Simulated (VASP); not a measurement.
VASP runs on Cd (atoms displaced from the space group 194 structure) share one base input (PBE GGA, plane waves, VASP's PBE PAW potentials (set 64)) and change the settings named in each case.

### INCAR
```
ALGO  =  Normal
EDIFF  =  1E-6
ENCUT  =  300
GGA  =  PE
ISIF  =  2
ISMEAR  =  -1
LASPH  =  .TRUE.
LCHARG  =  .FALSE.
LMAXMIX  =  4
LREAL  =  .FALSE.
LWAVE  =  .FALSE.
NELM  =  100
PREC  =  Accurate
SIGMA  =  0.136
SYSTEM  =  Cd
```

File POSCAR:
```
Cd
3.1421990
  1.0000000000   0.0000000000   0.0000000000
 -0.4999998409   0.8660253536   0.0000000000
  0.0000000000   0.0000000000   3.2175065933
Cd
4
Cart
 -0.0063815005  -0.0024725024  -0.0131145569
  0.0069414994  -0.0033731688   1.6128009200
 -0.0049423911   0.5928160052   0.8049525820
  0.5043835513   0.2790550196   2.4216177274
```

### KPOINTS
```
Automatic mesh
0
Gamma
11 11 3
0 0 0
```

POTCAR, in this order: Cd (PBE.64 set). Program: vasp_std.

```csv
change,E(σ→0) (eV/atom),pressure (GPa),largest force (eV/Å),−TS (eV)
base run,-0.7285,2.69,0.212,-0.0762
ENCUT = 120,30.8769,-1311.73,1.543,-0.0714
ENCUT = 150,7.6220,-597.44,0.156,-0.0924
ENCUT = 180,1.1776,-231.72,0.047,-0.0816
ENCUT = 210,-0.4053,-74.84,0.204,-0.0776
ENCUT = 240,-0.6898,…,…,-0.0761
ENCUT = 270,-0.7254,…,…,-0.0762
ENCUT = 345,-0.7266,1.93,0.212,-0.0762
ENCUT = 390,-0.7256,1.70,0.211,-0.0761
ENCUT = 450,-0.7264,2.43,0.210,-0.0761
ENCUT = 525,-0.7268,2.71,0.211,-0.0761
ENCUT = 600,-0.7264,2.61,0.211,-0.0761
KPOINTS 1×1×1 Γ-centred mesh,-6.6554,-41.17,0.452,-0.0492
```

Q: Complete the blanks.

A: 
- ENCUT = 270, pressure (GPa): -0.46
- ENCUT = 270, largest force (eV/Å): 0.217
- ENCUT = 240, pressure (GPa): -17.64
- ENCUT = 240, largest force (eV/Å): 0.234

Energies of different potentials or functionals have different zeros.

Left out are runs that ran out of time, are held back, or changed the cell or the kind of run, fixed moments of cells without a moment, rows past the twelfth, gaps on odd meshes, pressures of charged cells and columns that move by less than the noise.

The structure was generated: Cd was put into an ordered model structure, which need not be its known phase. The cell was not relaxed at this level, its atoms were moved at random.
